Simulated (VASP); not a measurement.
A 63-atom supercell of SiC (zinc blende) holds Si vacancy in charge state -2. It is relaxed twice: without spin polarization (0 μB, with levels partly filled by the smearing, so not a true singlet), and spin-polarized with the total moment held at 2 μB. Method: PBE GGA, VASP's PBE PAW potentials (set 64) (plane waves; VASP 6.6.1). Settings: PREC = Normal, LREAL = Auto, ISYM = 0, NELECT = 254.0, EDIFF = 1E-5, 400 eV cut-off, 1×1×1 Γ-centred mesh, Gaussian smearing of 0.050 eV, potentials Si C.

The cell is charged, with a uniform compensating background. The supercell is sampled at Γ alone, which is coarse: total energies, pressure and levels can be off, energies of defects by several tenths of an eV.

Q: Which of these two states lies lower, and by how much (energies extrapolated to zero smearing)?

A: The state with 2 μB lies lower, by 0.39 eV.

The cell is a supercell with a defect, built from SiC (zinc blende).
